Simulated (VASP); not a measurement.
These are r2SCAN meta-GGA, VASP's PBE PAW potentials (set 64) (plane waves; VASP 6.6.1) values and carry that method's errors. Each cell was relaxed at this level, without spin-orbit coupling.

Problem. Which of these comes out without a gap?
A. SrF2, Fm-3m (225)
B. Cu3Au, Pm-3m (221)
C. BaO, Fm-3m (225)
D. AgBr, Fm-3m (225)

Solution. B, Cu3Au, Pm-3m (221). The others have gaps of 2.39 eV (BaO, Fm-3m (225)), 1.24 eV (AgBr, Fm-3m (225)), 7.57 eV (SrF2, Fm-3m (225)).
